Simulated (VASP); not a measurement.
A periodic (110) film of SiC (zinc blende) under uniaxial in-plane strain along [001], the other in-plane axis held at its unstrained LDA length, normal axis and ions relaxed with LDA. Gaps from mBJ in VASP (PAW), over mesh and path in the film cell's folded zone.

| strain (%) | gap (eV) |
|---|---|
| -1 | 2.192 |
| +1 | 2.260 |

Take the line through the two rows and predict the gap at -2 %.

The slope is 0.034 eV per cent, which gives 2.226 + (0.034)(-2) = 2.16 eV. The run gave 2.06 eV, -0.10 eV from the line, so the dependence isn't linear over this range; another valley or band may have taken over.

At +2 % the run gave 2.19 eV, below the gap at +1 %, so the gap falls towards both ends of the range and a line through -1 and +1 % misses this.

The compound is SiC in the zinc blende structure.
